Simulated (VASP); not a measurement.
VASP ran on this input.

File POSCAR:
```
YB2
1
    3.3008400000     0.0000000000     0.0000000000
   -1.6504200000     2.8586110000     0.0000000000
    0.0000000000     0.0000000000     3.8625000000
Y B
1 2
Direct
  0.0000000000   0.0000000000   0.0000000000
  0.3333330000   0.6666670000   0.5000000000
  0.6666670000   0.3333330000   0.5000000000
```

KPOINTS:
```
Automatic mesh
0
Gamma
8 8 6
0 0 0
```

**INCAR**
```
SYSTEM = YB2
PREC = Accurate
ENCUT = 520
EDIFF = 1E-6
NELM = 100
ALGO = Normal
LREAL = .FALSE.
LASPH = .TRUE.
ISMEAR = 1
SIGMA = 0.1
GGA = PE
LMAXMIX = 4
LWAVE = .FALSE.
LCHARG = .FALSE.
ISIF = 2
LEPSILON = .TRUE.
```

POTCAR, in this order: Y_sv B (PBE.64 set). Program: vasp_std.

Does this input run properly? What does VASP do?

There is a fault: LEPSILON was set for a metal. The run ends without an error. Against the sound run, the energy per atom (σ→0) stays essentially unchanged; the pressure stays essentially unchanged.

### OUTCAR
```


 HEAD OF MICROSCOPIC STATIC DIELECTRIC TENSOR (INDEPENDENT PARTICLE, excluding Hartree and local field effects)
 ------------------------------------------------------
          14.113921    -0.000000    -0.000000
           0.000000    14.113918    -0.000000
           0.000000     0.000000    11.262725
 ------------------------------------------------------

 MACROSCOPIC STATIC DIELECTRIC TENSOR (including local field effects in DFT)
 ------------------------------------------------------
          13.869601     0.000000     0.000000
          -0.000000    13.869598     0.000000
          -0.000000     0.000000    10.822581
 ------------------------------------------------------

 PIEZOELECTRIC TENSOR (including local field effects)  for field in x, y, z        (e  Angst)
          XX          YY          ZZ          XY          YZ          ZX
  --------------------------------------------------------------------------------
  x     0.00000     0.00000     0.00000     0.00000     0.00000     0.00000
  y     0.00000     0.00000     0.00000     0.00000     0.00000     0.00000
  z     0.00000     0.00000     0.00000     0.00000     0.00000     0.00000

 PIEZOELECTRIC TENSOR (including local field effects)  for field in x, y, z        (C/m^2)
          XX          YY          ZZ          XY          YZ          ZX
  --------------------------------------------------------------------------------
  x     0.00000     0.00000     0.00000     0.00000     0.00000     0.00000
  y     0.00000     0.00000     0.00000     0.00000     0.00000     0.00000
  z     0.00000     0.00000     0.00000     0.00000     0.00000     0.00000

 BORN EFFECTIVE CHARGES (including local field effects) (in |e|, cummulative output)
 ---------------------------------------------------------------------------------
 ion    1
    1     1.64825     0.00000     0.00000
    2     0.00000     1.64825     0.00000
    3     0.00000     0.00000     2.13613
 ion    2
    1    -0.82413     0.00000     0.00000
    2     0.00000    -0.82413     0.00000
    3     0.00000    -0.00000    -1.06806
 ion    3
    1    -0.82413     0.00000     0.00000
    2     0.00000    -0.82413     0.00000
    3    -0.00000     0.00000    -1.06806
```
(Selected blocks of OUTCAR.)

To mend it, drop LEPSILON, since a metal has no finite static dielectric tensor or Born charges. The plain static run on this cell (PBE GGA, plane waves, VASP's PBE PAW potentials (set 64)) converges, and its OSZICAR ends with
```
   1 F= -.21587616E+02 E0= -.21587112E+02  d E =-.151188E-02
```

The structure comes from a computed database's YB2 entry (P6/mmm); how it stands against other phases isn't given here. The cell was not relaxed at this level. The electron count is odd and the run is not spin-polarised, which forces a metal.
